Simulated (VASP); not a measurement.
Sb5P3: single point with revPBE

The system is Sb5P3.

```
Sb P
1.0
     0.00000    3.43262    0.00000
     0.00000    0.00000    5.78027
     8.45445    1.71631   -2.89014
Sb P
5 3
Direct
  0.10404 0.97295 0.79112
  0.89906 0.18297 0.20792
  0.50032 0.51927 0.00223
  0.77185 0.94474 0.45155
  0.22837 0.49170 0.54754
  0.67718 0.77616 0.64019
  0.31814 0.13061 0.35656
  0.99037 0.30047 0.00181
```

The cell was built by a generator and needn't be a form met in nature.

```yaml
Program: VASP 6.6.1
Task: single point
Functional: revPBE
Potentials_or_basis: VASP PAW PBE potentials, release 64 (Sb, P)
Cutoff: 520 eV
k_mesh: 4 × 3 × 2
Occupations: fermi-dirac, width 0.05 eV
Spin: no spin polarisation
Dipole_correction: no
Further_INCAR_settings: ALGO = Normal; EDIFF = 1e-06; NBANDS = 30
```

| Property | Result |
| --- | --- |
| Pressure | 61.0 GPa |
| Largest force | 10.641 eV/Å |
| Band gap on the k mesh | none (metal or under the smearing width) |

Forces on the atoms (eV/Å):
```
Sb   2.031 -0.086  0.128
Sb  -1.208 -0.177 -0.253
Sb  -0.004 -1.359 10.554
Sb  -1.420 -0.039 -1.835
Sb   1.225 -0.167 -2.103
P    0.765  0.334 -2.153
P   -0.633  0.382 -2.004
P   -0.756  1.113 -2.334
```

Stress tensor (GPa, compression positive):
```
56.75 -0.37 -1.81
-0.37 69.58 -1.76
-1.81 -1.76 56.63
```

Levels at points of the mesh, in eV from the Fermi level:
| k point | band 18 | band 19 | band 20 | band 21 | band 22 | band 23 |
| --- | --- | --- | --- | --- | --- | --- |
| (0.00, 0.00, 0.00) | -0.53 | -0.09 | -0.02 | 0.25 | 0.49 | 0.69 |
| (0.50, 0.00, 0.00) | -2.00 | -1.60 | -1.15 | 0.01 | 0.35 | 0.64 |
| (0.00, 0.00, 0.50) | -1.00 | -0.56 | 0.21 | 0.51 | 0.55 | 0.69 |
| (0.50, 0.00, 0.50) | -2.00 | -1.60 | -1.15 | 0.01 | 0.34 | 0.65 |

Wall time 49 s on 1 thread of Intel(R) Xeon(R) 6975P-C (Granite Rapids), on a shared host, peak memory 0.31 GiB.

Caveat: the k mesh is coarse (spacing up to 0.47 Å⁻¹), so the values aren't converged; the pressure on the cell as given is tens of GPa; the PAW data sets were made with another functional, which shifts forces and pressure a little. Spin-orbit coupling is left out, which matters for the levels of Sb.
